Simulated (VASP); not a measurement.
# ThS2 (Fm-3m) in VASP: further runs, part 2 of 2

VASP 6.6.1.

**4. Single point, PBE, collinear spin**

This run uses another cell than the first one, of 24.79 Å³/atom.

The input, INCAR:

```
PREC     = Accurate       # precision mode
ENCUT    = 500            # plane-wave cutoff, eV
EDIFF    = 1E-6           # SCF threshold, eV
ISMEAR   = 0              # smearing method
SIGMA    = 0.02           # smearing width, eV
LREAL    = F              # projectors in reciprocal space
LASPH    = T              # aspherical terms in the spheres
NELM     = 200            # most SCF steps
ALGO     = Normal         # electronic algorithm
ISIF     = 2              # what is computed and relaxed
LWAVE    = F              # write WAVECAR
LCHARG   = T              # write CHGCAR
ISPIN    = 2              # spin polarisation
MAGMOM   = 2 -0.5 0.5     # initial moments
LORBIT   = 11             # projections on sites
LMAXMIX  = 6              # l up to which the mixer works
GGA      = PE             # functional
LELF     = T              # ELF
LVHAR    = T            
NBANDS   = 23             # bands
GGA_COMPAT= F
```

The input, KPOINTS:

```
regular mesh
0
Gamma
  6 6 6
```

The input, POSCAR:

```
ThS2
1.0
    0.0000000000      3.3378320318      3.3378320318
    3.3378320318      0.0000000000      3.3378320318
    3.3378320318      3.3378320318      0.0000000000
Th S
1 2
Direct
    0.0000000000      0.0000000000      0.0000000000
    0.2500000000      0.2500000000      0.2500000000
    0.7500000000      0.7500000000      0.7500000000
```

Potentials or basis: VASP PAW PBE potentials, release 64 (Th, S).

Command:

```bash
> cat potpaw_PBE.64/Th/POTCAR potpaw_PBE.64/S/POTCAR > POTCAR
> mpirun -np 1 vasp_std > vasp.out
```

OUTCAR:

```text
PREC = Accurate
   ENCUT = 500
   EDIFF = 1E-6
   ISMEAR = 0
   LREAL = F
   LASPH = T
   NELM = 200
   ISIF = 2
   ISPIN = 2
   LORBIT = 11
   GGA = PE

 ion  position               nearest neighbor table
   1  0.000  0.000  0.000-   2 2.89   3 2.89   3 2.89   3 2.89   3 2.89   2 2.89   2 2.89   2 2.89

   2  0.250  0.250  0.250-   1 2.89   1 2.89   1 2.89   1 2.89
   3  0.750  0.750  0.750-   1 2.89   1 2.89   1 2.89   1 2.89

  LATTYP: Found a face centered cubic cell.
 ALAT       =     6.6756640636

  Lattice vectors:

 A1 = (   0.0000000000,   3.3378320318,   3.3378320318)
 A2 = (   3.3378320318,   0.0000000000,   3.3378320318)
 A3 = (   3.3378320318,   3.3378320318,   0.0000000000)

Analysis of symmetry for initial positions (statically):
=====================================================================
 Subroutine PRICEL returns:
 Original cell was already a primitive cell.

 Routine SETGRP: Setting up the symmetry group for a
 face centered cubic supercell.

 Subroutine GETGRP returns: Found 48 space group operations
 (whereof 48 operations were pure point group operations)
 out of a pool of 48 trial point group operations.

The static configuration has the point symmetry O_h .

Analysis of symmetry for dynamics (positions and initial velocities):
=====================================================================
 Subroutine PRICEL returns:
 Original cell was already a primitive cell.

 Routine SETGRP: Setting up the symmetry group for a
 face centered cubic supercell.

 Subroutine GETGRP returns: Found 48 space group operations
 (whereof 48 operations were pure point group operations)
 out of a pool of 48 trial point group operations.

The dynamic configuration has the point symmetry O_h .

Analysis of structural, dynamic, and magnetic symmetry:
=====================================================================
 Subroutine PRICEL returns:
[... 149 lines left out ...]
  free energy    TOTEN  =       -21.76172609 eV

  energy without entropy =      -21.76172609  energy(sigma->0) =      -21.76172609

 E-fermi :   4.8647     XC(G=0):  -9.8032

 val. band max:        4.7032237213   @ k =  -0.1667   0.1667   0.0000
 cond. band min:       7.2870754599   @ k =   0.0000   0.0000   0.0000
 fundamental gap:      2.5838517386
 Fermi energy:         4.8647175544

 spin component 1

 k-point     1 :       0.0000    0.0000    0.0000
  band No.  band energies     occupation
      1     -33.7123      1.00000
      2     -11.6192      1.00000
      3     -11.6192      1.00000
      4     -11.6192      1.00000
      5      -7.5396      1.00000
      6      -5.5597      1.00000
[... 405 lines left out ...]
     22      10.0860      0.00000
     23      10.4614      0.00000
 Fermi energy:         4.8647175544

 spin component 2

 k-point     1 :       0.0000    0.0000    0.0000
  band No.  band energies     occupation
      1     -33.7123      1.00000
      2     -11.6192      1.00000
      3     -11.6192      1.00000
      4     -11.6192      1.00000
      5      -7.5396      1.00000
      6      -5.5597      1.00000
[... 405 lines left out ...]
     22      10.0860      0.00000
     23      10.4614      0.00000

------------------------ aborting loop because EDIFF is reached ----------------------------------------

  FORCE on cell =-STRESS in cart. coord.  units (eV):
  Direction    XX          YY          ZZ          XY          YZ          ZX
  --------------------------------------------------------------------------------------
  -------------------------------------------------------------------------------------
  Total       -0.0001721     -0.0001721     -0.0001721      0.0000000      0.0000000     -0.0000000
  in kB       -0.0037068     -0.0037068     -0.0037068      0.0000000      0.0000000     -0.0000000
  external PRESSURE =      -0.0037068 kB  Pullay stress =       0.0000000 kB

 VOLUME and BASIS-vectors are now :
 -----------------------------------------------------------------------------
  energy-cutoff  :      500.00
  volume of cell :       74.37
      direct lattice vectors                 reciprocal lattice vectors
     0.000000000  3.337832032  3.337832032    -0.149797831  0.149797831  0.149797831
     3.337832032  0.000000000  3.337832032     0.149797831 -0.149797831  0.149797831
     3.337832032  3.337832032  0.000000000     0.149797831  0.149797831 -0.149797831

 POSITION                                       TOTAL-FORCE (eV/Angst)
 -----------------------------------------------------------------------------------
      0.00000      0.00000      0.00000        -0.000000     -0.000000     -0.000000
      1.66892      1.66892      1.66892        -0.000000     -0.000000     -0.000000
      5.00675      5.00675      5.00675         0.000000      0.000000      0.000000
 -----------------------------------------------------------------------------------
    total drift:                               -0.000000     -0.000000     -0.000000

  FREE ENERGIE OF THE ION-ELECTRON SYSTEM (eV)
  ---------------------------------------------------
  free  energy   TOTEN  =       -21.7617260875 eV

  energy  without entropy=      -21.7617260875  energy(sigma->0) =      -21.76172609

 total charge

# of ion       s       p       d       f       tot
--------------------------------------------------
    1        2.102   5.822   0.817   0.492   9.234
    2        1.330   2.460   0.000   0.000   3.790
    3        1.330   2.460   0.000   0.000   3.790
--------------------------------------------------
tot          4.762  10.743   0.817   0.492  16.814

 magnetization (x)

# of ion       s       p       d       f       tot
--------------------------------------------------
    1       -0.000   0.000   0.000   0.000   0.000
    2        0.000  -0.000   0.000   0.000   0.000
    3        0.000  -0.000   0.000   0.000  -0.000
--------------------------------------------------
tot         -0.000  -0.000   0.000   0.000   0.000
```

OSZICAR:

```text
N       E                     dE             d eps       ncg     rms          rms(c)
DAV:   1     0.181054563769E+03    0.18105E+03   -0.99803E+03  1472   0.926E+02
DAV:   2    -0.257558672491E+01   -0.18363E+03   -0.17464E+03  1796   0.205E+02
DAV:   3    -0.223101560384E+02   -0.19735E+02   -0.19537E+02  1860   0.743E+01
DAV:   4    -0.232768827736E+02   -0.96673E+00   -0.96567E+00  2702   0.141E+01
DAV:   5    -0.232833696322E+02   -0.64869E-02   -0.64864E-02  1975   0.110E+00    0.311E+01
DAV:   6    -0.217104648624E+02    0.15729E+01   -0.50034E+00  1971   0.110E+01    0.240E+01
DAV:   7    -0.217504723945E+02   -0.40008E-01   -0.17259E+00  2060   0.621E+00    0.144E+01
DAV:   8    -0.217920835126E+02   -0.41611E-01   -0.55788E-01  1839   0.439E+00    0.298E+00
DAV:   9    -0.217692284070E+02    0.22855E-01   -0.11075E-01  1765   0.202E+00    0.164E+00
DAV:  10    -0.217609267373E+02    0.83017E-02   -0.13607E-02  2203   0.625E-01    0.360E-01
DAV:  11    -0.217614189214E+02   -0.49218E-03   -0.18445E-03  1991   0.254E-01    0.402E-01
DAV:  12    -0.217615632656E+02   -0.14434E-03   -0.29639E-04  2192   0.847E-02    0.150E-01
DAV:  13    -0.217616961569E+02   -0.13289E-03   -0.20804E-04  1908   0.676E-02    0.962E-02
DAV:  14    -0.217617096029E+02   -0.13446E-04   -0.23184E-05  2016   0.328E-02    0.436E-02
DAV:  15    -0.217617193393E+02   -0.97364E-05   -0.69500E-06  1807   0.116E-02    0.129E-02
DAV:  16    -0.217617258229E+02   -0.64835E-05   -0.91801E-06  1765   0.115E-02    0.516E-03
DAV:  17    -0.217617260875E+02   -0.26460E-06   -0.43482E-07  1571   0.386E-03
   1 F= -.21761726E+02 E0= -.21761726E+02  d E =-.302418E-31  mag=     0.0000
```

stdout:

```text
POSCAR found type information on POSCAR ThS
 POSCAR found :  2 types and       3 ions
 scaLAPACK will be used
 LDA part: xc-table for (Slater+PW92), standard interpolation
 POSCAR, INCAR and KPOINTS ok, starting setup
 FFT: planning ... GRIDC
 FFT: planning ... GRID_SOFT
 FFT: planning ... GRID
 WAVECAR not read
 entering main loop
```

Wall time 86 s (1 thread of Intel Xeon Platinum 8259CL at 2.50GHz (Skylake/Cascade Lake), shared host); peak memory 0.26 GiB.

What came out:

```
Free energy                                           : -21.7617 eV
Pressure                                              : 0.0 GPa
Band gap on the k mesh                                : 2.58 eV (least direct gap 2.62 eV)
Net moment                                            : 0.00 μB per cell
Valence electrons inside the program's atomic spheres : Th 9.23; S 3.79
```

Levels at points of the mesh, in eV from the valence-band top:
Spin up:
```csv
k point,band 10,band 11,band 12,band 13,band 14,band 15
"(0.00, 0.00, 0.00)",-0.25,-0.25,-0.25,2.58,2.58,3.75
"(0.50, 0.00, 0.00)",-1.61,-1.08,-1.08,2.90,3.44,3.44
"(0.50, 0.50, 0.00)",-0.65,-0.65,-0.02,2.60,2.90,3.37
```
Spin down:
```tsv
k point	band 9	band 10	band 11	band 12	band 13	band 14	band 15	band 16
(0.00, 0.00, 0.00)	-3.61	-0.25	-0.25	-0.25	2.58	2.58	3.75	3.75
(0.50, 0.00, 0.00)	-1.86	-1.61	-1.08	-1.08	2.90	3.44	3.44	3.45
(0.50, 0.50, 0.00)	-2.06	-0.65	-0.65	-0.02	2.60	2.90	3.37	3.37
```

Caveat: spin-orbit coupling is left out, which moves the levels of the heavy elements.

**5. Overview**

| spin | cell | gap on the mesh (eV) | pressure (GPa) |
| --- | --- | --- | --- |
| off | a = 4.715 Å, angles 60.0°, 3 atoms | 2.58 | 0.3 |
| off | a = 4.720 Å, angles 60.0°, 3 atoms | 2.58 | 0.0 |
| collinear | a = 4.720 Å, angles 60.0°, 3 atoms | 2.58 | 0.0 |

Alike in all rows: task single point; level PBE; potentials or basis VASP PAW PBE potentials, release 64 (Th, S); k mesh 6 × 6 × 6; cutoff (eV) 500; smearing gaussian 0.02 eV.

Caveats: spin-orbit coupling is left out, which moves the levels of the heavy elements.

Absolute energies hang on the potentials; compare differences alone.
